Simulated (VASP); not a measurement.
A 63-atom supercell of InP (zinc blende) holds In vacancy in charge state +2. It is relaxed twice, with the total moment held at 1 and at 3 μB. Computed with PBE GGA, VASP's PBE PAW potentials (set 64) (plane waves; VASP). Run with PREC = Normal, LREAL = Auto, ISYM = 0, NELECT = 251.0, EDIFF = 1E-5, 400 eV cut-off, 1×1×1 Γ-centred mesh, Gaussian smearing of 0.050 eV, potentials In P.

The cell is charged, with a uniform compensating background. The supercell is sampled at Γ alone, which is coarse: total energies, pressure and levels can be off, energies of defects by several tenths of an eV.

**Question.** Which spin state lies lower, and by how much?

**Answer.** The state with 1 μB lies lower, by 0.24 eV.

The cell is a supercell with a defect, built from InP (zinc blende).
